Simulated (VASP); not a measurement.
The cell holds one Mg (hcp) (0 0 0 1) slab, with vacuum along c, ions free to move until forces fall under 0.03 eV/Å, no reconstruction beyond this cell, dipole correction on.

```
Mg
1.0
    3.21029     0.00000     0.00000
   -1.60515     2.78020     0.00000
    0.00000     0.00000    24.94898
Mg
4
Direct
  0.66667   0.33333   0.34035
  0.66667   0.33333   0.55342
  0.33333   0.66667   0.44658
  0.33333   0.66667   0.65965
```

Calculation: PBE GGA, VASP's PBE PAW potentials (set 64) (plane waves; VASP 6.6.1). Run with 400 eV cut-off, 10×10×1 Γ-centred mesh, first-order Methfessel-Paxton smearing of 0.10 eV, potentials Mg.

Slab and bulk use different k-meshes, so the surface energy is good to a few per cent at best.

Task: Predict its surface energy, work function, band gap (on the k-mesh).

Result: 
The surface energy comes out as 0.53 J/m^2 and the work function is 3.59 eV. The band gap (on the k-mesh) is none (metal, semimetal or under 0.01 eV).

The cell is a thin slab with vacuum, built from Mg (hcp): (001) face.
